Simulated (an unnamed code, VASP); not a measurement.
# Cross-check of Mo2NCl2 (Mo2NCl2 MXene bilayer, AA) between VASP and the unnamed code

Aim: how closely do two programs agree when they are given the same cell, functional and k mesh? The cell is taken from a series of runs on this material, whose earlier steps may have relaxed, scaled, displaced or heated it; both programs get it as it stands.

Program: the unnamed code. Level of theory: plane waves, with VASP 6.6.1 beside it; PBE with D3(BJ). Results are calculated unless marked as measured.

## Step 1: The starting structure

The cell holds 10 atoms: 4 Cl, 4 Mo and 2 N. Its edges and angles: a = 2.961 Å, b = 2.961 Å, c = 33.844 Å, α = 90.0°, β = 90.0°, γ = 120.0°. Vacuum lies along c.

Coordinates:

```
Cl Mo N
1.0
     2.96062    0.00000    0.00000
    -1.48031    2.56397    0.00000
     0.00000    0.00000   33.84423
Cl Mo N
4 4 2
Direct
  0.33333 0.66667 0.26592
  0.66667 0.33333 0.45434
  0.33333 0.66667 0.54566
  0.66667 0.33333 0.73408
  0.66667 0.33333 0.31979
  0.33333 0.66667 0.40059
  0.66667 0.33333 0.59941
  0.33333 0.66667 0.68021
  0.00000 0.00000 0.36018
  0.00000 0.00000 0.63982
```

## Step 2: VASP: single point, PBE with D3(BJ)

A single point takes one fixed geometry, so differences don't come from the geometry; what else differs is listed under the comparison.

Lines of VASP's logs that name or quote its potential files are left out.

The input, INCAR:

```
SYSTEM = Mo2NCl2
PREC = Accurate
ENCUT = 520
EDIFF = 1E-06
NELM = 120
ISMEAR = -1
SIGMA = 0.02585
LREAL = .FALSE.
ALGO = Normal
GGA = PE
IVDW = 12
NBANDS = 58
LASPH = .TRUE.
LORBIT = 11
LWAVE = .FALSE.
LCHARG = .FALSE.
ISIF = 2
LDIPOL = .TRUE.
IDIPOL = 3
DIPOL = 0.5 0.5 0.5
LVHAR = .TRUE.
GGA_COMPAT = .FALSE.
NELMDL = -8
KPAR = 2
```

The input, POSCAR:

```
Mo2NCl2
1.0
    2.9606179863      0.0000000000      0.0000000000
   -1.4803089932      2.5639703871      0.0000000000
    0.0000000000      0.0000000000     33.8442266764
Cl Mo N
4 4 2
Direct
    0.3333333333      0.6666666667      0.2659242324
    0.6666666667      0.3333333333      0.4543381846
    0.3333333333      0.6666666667      0.5456618154
    0.6666666667      0.3333333333      0.7340757676
    0.6666666667      0.3333333333      0.3197933859
    0.3333333333      0.6666666667      0.4005856255
    0.6666666667      0.3333333333      0.5994143745
    0.3333333333      0.6666666667      0.6802066141
    0.0000000000      0.0000000000      0.3601840040
    0.0000000000      0.0000000000      0.6398159960
```

The input, KPOINTS:

```
Automatic mesh
0
Gamma
18 18 1
0 0 0
```

Potentials, in the order of the species: Cl, Mo_sv and N (PBE family, release 64).

The run is started by

```console
$ mpirun -np 2 vasp_std
```

Numbers of over 12 decimals in the logs are rounded to 6 here.

Output:

```text
[banner, memory and clock lines left out]
running    2 mpi-ranks, on    1 nodes
 distrk:  each k-point on    1 cores,    2 groups
 distr:  one band on    1 cores,    1 groups

 POSCAR found type information on POSCAR ClMoN
 POSCAR found :  3 types and      10 ions
 LDA part: xc-table for (Slater+PW92), standard interpolation
 POSCAR, INCAR and KPOINTS ok, starting setup
 FFT: planning ... GRIDC
 FFT: planning ... GRID_SOFT
 FFT: planning ... GRID
 WAVECAR not read
 entering main loop
       N       E                     dE             d eps       ncg     rms          rms(c)
DAV:   1     0.973761404589E+03    0.97376E+03   -0.54573E+04  5060   0.149E+03
DAV:   2    -0.121175068023E+02   -0.98588E+03   -0.95743E+03  5270   0.411E+02
DAV:   3    -0.763238648438E+02   -0.64206E+02   -0.62060E+02  5336   0.949E+01
DAV:   4    -0.787804261020E+02   -0.24566E+01   -0.24166E+01  5592   0.169E+01
DAV:   5    -0.788528949084E+02   -0.72469E-01   -0.72150E-01  5328   0.280E+00
DAV:   6    -0.788560777185E+02   -0.31828E-02   -0.31757E-02  5728   0.539E-01
DAV:   7    -0.788562066531E+02   -0.12893E-03   -0.12871E-03  5424   0.979E-02
DAV:   8    -0.788562141983E+02   -0.75453E-05   -0.75389E-05  4998   0.203E-02    0.465E+01
DAV:   9    -0.711023405220E+02    0.77539E+01   -0.61669E+01  5044   0.304E+01    0.168E+01
DAV:  10    -0.705925481712E+02    0.50979E+00   -0.99581E+00  5054   0.137E+01    0.106E+01
DAV:  11    -0.720535136753E+02   -0.14610E+01   -0.13146E+01  5132   0.138E+01    0.879E+00
DAV:  12    -0.702619245217E+02    0.17916E+01   -0.36118E+00  5234   0.921E+00    0.152E+00
DAV:  13    -0.702523220977E+02    0.96024E-02   -0.34316E-01  5182   0.201E+00    0.109E+00
DAV:  14    -0.702507311922E+02    0.15909E-02   -0.18122E-02  5310   0.509E-01    0.865E-01
[...]
DAV:  22    -0.702486602595E+02   -0.18199E-03   -0.25859E-05  4408   0.180E-02    0.105E-02
DAV:  23    -0.702487220697E+02   -0.61810E-04   -0.10055E-05  4244   0.106E-02    0.713E-03
DAV:  24    -0.702487511493E+02   -0.29080E-04   -0.23980E-06  3864   0.425E-03    0.405E-03
DAV:  25    -0.702487793453E+02   -0.28196E-04   -0.10087E-06  3068   0.372E-03    0.221E-03
DAV:  26    -0.702487896036E+02   -0.10258E-04   -0.26488E-07  2682   0.208E-03    0.108E-03
DAV:  27    -0.702487940429E+02   -0.44394E-05   -0.21522E-07  2696   0.105E-03    0.446E-04
DAV:  28    -0.702487952236E+02   -0.11807E-05   -0.69731E-08  2314   0.824E-04    0.341E-04
DAV:  29    -0.702487955655E+02   -0.34188E-06   -0.30983E-08  2312   0.523E-04
   1 F= -.74026020E+02 E0= -.74019675E+02  d E =-.126908E-01
```

Hardware: 2 MPI ranks of Intel Xeon Platinum 8259CL at 2.50GHz (Skylake/Cascade Lake), shared host.

OUTCAR, selected parts (step 2):

```text
ion  position               nearest neighbor table
   1  0.333  0.667  0.266-   5 2.50   5 2.50   5 2.50
   2  0.667  0.333  0.454-   6 2.50   6 2.50   6 2.50
   3  0.333  0.667  0.546-   7 2.50   7 2.50   7 2.50
   4  0.667  0.333  0.734-   8 2.50   8 2.50   8 2.50
   5  0.667  0.333  0.320-   9 2.19   9 2.19   9 2.19   1 2.50   1 2.50   1 2.50   6 3.22   6 3.22
                             6 3.22
   6  0.333  0.667  0.401-   9 2.19   9 2.19   9 2.19   2 2.50   2 2.50   2 2.50   5 3.22   5 3.22
                             5 3.22
   7  0.667  0.333  0.599-  10 2.19  10 2.19  10 2.19   3 2.50   3 2.50   3 2.50   8 3.22   8 3.22
                             8 3.22
   8  0.333  0.667  0.680-  10 2.19  10 2.19  10 2.19   4 2.50   4 2.50   4 2.50   7 3.22   7 3.22
                             7 3.22
   9  0.000  0.000  0.360-   5 2.19   5 2.19   5 2.19   6 2.19   6 2.19   6 2.19
  10  0.000  0.000  0.640-   8 2.19   8 2.19   8 2.19   7 2.19   7 2.19   7 2.19

  LATTYP: Found a hexagonal cell.
 ALAT       =     2.9606179863
 C/A-ratio  =    11.4314737102

 Subroutine GETGRP returns: Found 12 space group operations
 (whereof 12 operations were pure point group operations)

The static configuration has the point symmetry D_3d.

 Found     37 irreducible k-points:

   k-points           NKPTS =     37   k-points in BZ     NKDIM =     37   number of bands    NBANDS=     58

   dimension x,y,z NGX =    24 NGY =   24 NGZ =  252
   dimension x,y,z NGXF=    48 NGYF=   48 NGZF=  504

   ENCUT  =  520.0 eV  38.22 Ry    6.18 a.u.   5.50  5.50 62.93*2*pi/ulx,y,z

   NELECT =      94.0000    total number of electrons

 k-points in reciprocal lattice and weights: Automatic mesh
   0.00000000  0.00000000  0.00000000       0.003
   0.05555556 -0.00000000  0.00000000       0.019
   0.11111111 -0.00000000  0.00000000       0.019
   0.16666667 -0.00000000  0.00000000       0.019
   0.22222222  0.00000000  0.00000000       0.019
   0.27777778 -0.00000000  0.00000000       0.019
   0.33333333 -0.00000000  0.00000000       0.019
   0.38888889  0.00000000  0.00000000       0.019
   0.44444444  0.00000000  0.00000000       0.019
[...]
0.33333333  0.27777778  0.00000000       0.037
   0.33333333  0.33333333  0.00000000       0.006

 dipolmoment           0.000000      0.000000      0.000000 electrons x Angstroem

 average (electrostatic) potential at core
       1 -93.7291       2 -93.7548       3 -93.7548       4 -93.7291       5 -79.0421
       6 -79.0397       7 -79.0397       8 -79.0421       9 -66.4908      10 -66.4908

 E-fermi :   3.5961

 k-point     1 :       0.0000    0.0000    0.0000
  band No.  band energies     occupation
    ...
     48       3.0708      2.00000
     49       3.3549      1.99982
     50       3.3549      1.99982
     51       3.3560      1.99981
     52       3.3560      1.99981
     53       4.0489      0.00000
     54       4.0489      0.00000
     55       4.0597      0.00000
     56       4.0597      0.00000
     57       6.8178      0.00000
    ...

 k-point     2 :       0.0556   -0.0000    0.0000
  band No.  band energies     occupation
    ...
     48       3.1181      2.00000
     49       3.3439      1.99988
     50       3.3469      1.99987
     51       3.4297      1.99680
     52       3.4318      1.99653
     53       4.0754      0.00000
     54       4.0881      0.00000
     55       4.1131      0.00000
     56       4.1202      0.00000
     57       6.6125      0.00000
    ...

 k-point     3 :       0.1111   -0.0000    0.0000
  band No.  band energies     occupation
    ...
     48       3.1375      2.00000
     49       3.2745      1.99999
     50       3.2997      1.99998
     51       3.6170      0.61568
     52       3.6227      0.52647
     53       4.1567      0.00000
     54       4.1727      0.00000
     55       4.4113      0.00000
     56       4.4444      0.00000
     57       6.3298      0.00000
    ...

 Edisp (eV)   -3.77722

  Total      -0.35036    -0.35036     0.73565     0.00000     0.00000    -0.00000
  in kB      -2.18497    -2.18497     4.58776     0.00000     0.00000    -0.00000
  external pressure =        0.07 kB  Pullay stress =        0.00 kB

  energy-cutoff  :      520.00
  volume of cell :      256.91
      direct lattice vectors                 reciprocal lattice vectors
     2.960617986  0.000000000  0.000000000     0.337767319  0.195010053  0.000000000
    -1.480308993  2.563970387  0.000000000     0.000000000  0.390020105  0.000000000
     0.000000000  0.000000000 33.844226676     0.000000000  0.000000000  0.029547137

 POSITION                                       TOTAL-FORCE (eV/Angst)
 -----------------------------------------------------------------------------------
     -0.00000      1.70931      9.00000        -0.000000      0.000000     -0.027235
      1.48031      0.85466     15.37672         0.000000      0.000000      0.024180
     -0.00000      1.70931     18.46750        -0.000000     -0.000000     -0.024180
      1.48031      0.85466     24.84423         0.000000     -0.000000      0.027235
      1.48031      0.85466     10.82316        -0.000000      0.000000     -0.098205
     -0.00000      1.70931     13.55751        -0.000000     -0.000000      0.099981
      1.48031      0.85466     20.28672         0.000000      0.000000     -0.099981
     -0.00000      1.70931     23.02107         0.000000      0.000000      0.098205
      0.00000      0.00000     12.19015        -0.000000     -0.000000      0.002629
      0.00000      0.00000     21.65408        -0.000000      0.000000     -0.002629
 -----------------------------------------------------------------------------------
    total drift:                               -0.000000     -0.000000      0.000000

  FREE ENERGIE OF THE ION-ELECTRON SYSTEM (eV)
  ---------------------------------------------------
  free  energy   TOTEN  =       -74.0260203171 eV

  energy  without entropy=      -74.0133294957  energy(sigma->0) =      -74.01967491

 vacuum level on the upper side and lower side of the slab         7.832         7.832

 total charge
# of ion       s       p       d       tot
------------------------------------------
    1        1.614   3.518   0.000   5.132
    2        1.616   3.518   0.000   5.134
    3        1.616   3.518   0.000   5.134
    4        1.614   3.518   0.000   5.132
    5        2.243   6.164   3.953  12.360
    6        2.243   6.165   3.955  12.363
    7        2.243   6.165   3.955  12.363
    8        2.243   6.164   3.953  12.360
    9        1.226   2.480   0.000   3.707
   10        1.226   2.480   0.000   3.707
--------------------------------------------------
tot         17.884  43.690  15.817  77.391

[... 3 further parts left out ...]
```

This run has no spin polarisation, so a moment on Mo, if there is one, isn't seen.

(Part 1 of 2 ends here.)

[Lines on the potential files, build, host, timing and source positions are cut from VASP's logs without a mark.]

[Logs are printed without paths, hosts, clocks, repeated set-up lines and the standing remarks that a program may print on its own settings, such as how far it seeks lower states.]

[Hosts, paths, dates, database ids (printed as entryN), source tags and the programs' standing remarks are cut or masked in the printed files.]

[VASP runs that did not converge can be left out without a line of their own.]
